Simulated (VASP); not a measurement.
A 62-atom supercell of MgO (rock salt) holds Mg vacancy with a neighbouring O vacancy in charge state -1. It is relaxed twice with PBE, with the total moment held at 1 and at 3 μB, and the energies are then computed at these fixed geometries with HSE06 screened hybrid, VASP's PBE PAW potentials (set 64) (plane waves; VASP). Run with PREC = Normal, LREAL = Auto, ISYM = 0, NELECT = 249.0, EDIFF = 1E-5, 400 eV cut-off, 1×1×1 Γ-centred mesh, Gaussian smearing of 0.050 eV, potentials Mg O.

The cell is charged, with a uniform compensating background. The supercell is sampled at Γ alone, which is coarse: total energies, pressure and levels can be off, energies of defects by several tenths of an eV.

Which spin state lies lower, and by how much?

The state with 1 μB lies lower, by 6.22 eV.

The cell is a supercell with a defect, built from MgO (rock salt). The atomic positions come from PBE relaxations and weren't relaxed again with HSE06.
